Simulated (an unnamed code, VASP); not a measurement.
**CsFe2C2 in VASP and in the unnamed code**

The input INCAR:

```
  PREC = Accurate
  ENCUT = 520
  EDIFF = 1E-6
  ISMEAR = -1
  SIGMA = 0.1
  LREAL = False
  LASPH = True
  NELM = 60
  ALGO = Normal
  ISIF = 2
  LWAVE = False
  LCHARG = False
  GGA = PE
  NBANDS = 24
```

File KPOINTS:

```
Automatic mesh
0
Gamma
  5 5 5
```

POSCAR

```
CsFe2C2
1.0
    0.0000000000      3.7811800000      0.0000000000
    3.7811800000      0.0000000000      0.0000000000
    1.8905900000      1.8905900000     -6.5580140000
Cs Fe C
1 2 2
Direct
    0.0000000000      0.0000000000      0.0000000000
    0.7500000000      0.2500000000      0.5000000000
    0.2500000000      0.7500000000      0.5000000000
    0.3362000000      0.3362000000      0.3276000000
    0.6638000000      0.6638000000      0.6724000000
```

Input for the unnamed code:

```yaml
crystal:
  lattice:
    - [0.0, 3.78118, 0.0]
    - [3.78118, 0.0, 0.0]
    - [1.89059, 1.89059, -6.558014]
  atoms:
    - { symbol: Cs, position: [0.0, 0.0, 0.0] }
    - { symbol: Fe, position: [0.75, 0.25, 0.5] }
    - { symbol: Fe, position: [0.25, 0.75, 0.5] }
    - { symbol: C, position: [0.3362, 0.3362, 0.3276] }
    - { symbol: C, position: [0.6638, 0.6638, 0.6724] }
  symmetry: { tolerance: 0.0003 }
kpoints:
  mp_grid: { grid: [5, 5, 5], shift: [0, 0, 0] }
magnetization:
  spin_polarized: false
scf:
  occupations: { method: fermi_dirac }
hamiltonian:
  pseudopotentials: { kind: paw }
  xc: pbe
basis:
  ecutwfc: 420
output:
  forces: true
  stress: true
  eigenvalues: true
```

The cell was built by a generator and needn't be a form met in nature.

Alike in both runs: task single point; functional PBE; k mesh 5 × 5 × 5; no spin polarisation.

|  | VASP | unnamed code |
| --- | --- | --- |
| version | VASP 6.6.1 | unnamed code |
| potentials or method | VASP PAW PBE potentials, release 64 (Cs_sv, Fe, C) | PAW plane waves |
| plane-wave cutoff (eV) | 520 | 420 |
| occupations | fermi-dirac, width 0.1 eV | fermi-dirac |
| valence electrons in the cell | 33 | 49 |

|  | VASP | unnamed code | unnamed code less VASP |
| --- | --- | --- | --- |
| gap on the k mesh at the Fermi level (eV) | none | none | - |
| pressure (GPa) | -21.5 | -21.8 | -0.31 |
| largest component of the traceless stress (GPa) | 6.25 | 6.43 | +0.187 |
| rms of the force components (eV/Å) | 1.682 | 1.691 | +0.0095 |

Atom by atom the forces differ by 0.010 eV/Å (rms over components). A gap of «none» marks a metal or a gap that the smearing closes. The two sets of potentials don't hold the same shells in valence.

Caveats: so large a pressure means that the cell lies far from this level's equilibrium, or that cutoff or potentials fall short (VASP); forces of over 1 eV/Å show positions far from the minimum, so gaps and moduli don't describe the material at rest. Spin polarisation is off, so any magnetic state and its effect on volume and gap are missing. Spin-orbit coupling is left out, which matters for the levels of Cs.

How long it took:

|  | VASP | unnamed code |
| --- | --- | --- |
| wall time | not given | 3.3 s |
| run on | 1 core | 1 thread |
| processor | Intel Xeon 6975P-C (Granite Rapids) | Arm Neoverse V2 |
| launch command | `mpirun -np 1 vasp_std > vasp.out` | `dft run input.yaml --threads 1 --pin off --max-ram 2560MiB --backend cpu --events-out ev --progress --plain --runs-dir out` |

Each time is that of a single run on a shared host, so it is rough. A run may also have computed things that aren't shown. The unnamed code was a development build. These times show the scale of the cost.
